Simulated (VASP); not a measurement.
Level of theory: PBE GGA, VASP's PBE PAW potentials (set 64) (plane waves; VASP).

VASP input:

**KPOINTS**
```
Automatic mesh
0
Gamma
12 12 12
0 0 0
```

INCAR:
```
! general
SYSTEM =HgS
PREC   =Accurate
ENCUT  =400
LREAL  =.False.
LASPH  =.True.

! electronic loop
EDIFF  =1E-7
NELM   =100
ALGO   =Normal
LMAXMIX=6

! smearing
ISMEAR =-5

! functional
GGA    =PE

! ions
ISIF   =2

! output
LWAVE  =.False.
LCHARG =.True.
LORBIT =11
NEDOS  =601
```

### POSCAR
```
HgS
1
    0.0000000000     2.9997769828     2.9997769828
    2.9997769828    -0.0000000000     2.9997769828
    2.9997769828     2.9997769828     0.0000000000
Hg S
1 1
Direct
  1.0000000000   0.0000000000   1.0000000000
  0.2500000000   0.2500000000   0.2500000000
```

POTCAR, in this order: Hg S (PBE.64 set). Program: vasp_std.

What VASP printed:

### OSZICAR
```
       N       E                     dE             d eps       ncg     rms          rms(c)
DAV:   1     0.970108520166E+02    0.97011E+02   -0.75902E+03  1912   0.100E+03
DAV:   2    -0.744690619302E+00   -0.97756E+02   -0.93187E+02  2172   0.257E+02
DAV:   3    -0.497224083227E+01   -0.42276E+01   -0.42087E+01  2237   0.551E+01
DAV:   4    -0.500438975064E+01   -0.32149E-01   -0.32144E-01  2107   0.503E+00
DAV:   5    -0.500487289078E+01   -0.48314E-03   -0.48314E-03  2252   0.608E-01    0.925E+00
DAV:   6    -0.456277747861E+01    0.44210E+00   -0.94084E-01  2773   0.149E+01    0.719E+00
DAV:   7    -0.455781856569E+01    0.49589E-02   -0.17360E-01  1907   0.341E+00    0.346E+00
DAV:   8    -0.455602612721E+01    0.17924E-02   -0.18835E-02  2092   0.199E+00    0.269E-01
DAV:   9    -0.455562856525E+01    0.39756E-03   -0.30311E-03  2160   0.910E-01    0.875E-02
DAV:  10    -0.455566498789E+01   -0.36423E-04   -0.27938E-04  2017   0.203E-01    0.744E-02
DAV:  11    -0.455567020614E+01   -0.52182E-05   -0.21425E-05  2132   0.376E-02    0.769E-02
DAV:  12    -0.455567138725E+01   -0.11811E-05   -0.19389E-06  2052   0.943E-03    0.606E-02
DAV:  13    -0.455569342812E+01   -0.22041E-04   -0.25943E-05  1887   0.420E-02    0.459E-02
DAV:  14    -0.455569287098E+01    0.55715E-06   -0.13780E-07  1773   0.414E-03    0.355E-02
DAV:  15    -0.455569122442E+01    0.16466E-05   -0.55233E-06  1937   0.146E-02    0.172E-02
DAV:  16    -0.455569126730E+01   -0.42883E-07   -0.26634E-07  2007   0.398E-03
   1 F= -.45556913E+01 E0= -.45556913E+01  d E =0.000000E+00
```

OUTCAR:
```
------------------------ aborting loop because EDIFF is reached ----------------------------------------
  FORCE on cell =-STRESS in cart. coord.  units (eV):
  Direction    XX          YY          ZZ          XY          YZ          ZX
  --------------------------------------------------------------------------------------
  Total        0.0095570      0.0095570      0.0095570      0.0000000      0.0000000      0.0000000
  in kB        0.2836185      0.2836185      0.2836185      0.0000000      0.0000000      0.0000000
  external PRESSURE =       0.2836185 kB  Pullay stress =       0.0000000 kB
  volume of cell :       53.99
      direct lattice vectors                 reciprocal lattice vectors
     0.000000000  2.999776983  2.999776983    -0.166679057  0.166679057  0.166679057
     2.999776983  0.000000000  2.999776983     0.166679057 -0.166679057  0.166679057
     2.999776983  2.999776983  0.000000000     0.166679057  0.166679057 -0.166679057
  FREE ENERGIE OF THE ION-ELECTRON SYSTEM (eV)
  ---------------------------------------------------
  free  energy   TOTEN  =        -4.5556912673 eV

  energy  without entropy=       -4.5556912673  energy(sigma->0) =       -4.55569127

 total charge

# of ion       s       p       d       tot
------------------------------------------
    1        0.668   0.368   9.402  10.438
    2        1.346   2.294   0.000   3.640
--------------------------------------------------
tot          2.015   2.662   9.402  14.078
```
(Selected blocks of OUTCAR.)

For a metal the tetrahedron method with Blöchl corrections gives inexact stress and forces.

The compound is HgS in the zinc blende structure, metacinnabar; cinnabar is the stable form. It was relaxed first, which changed the volume by +8 %.
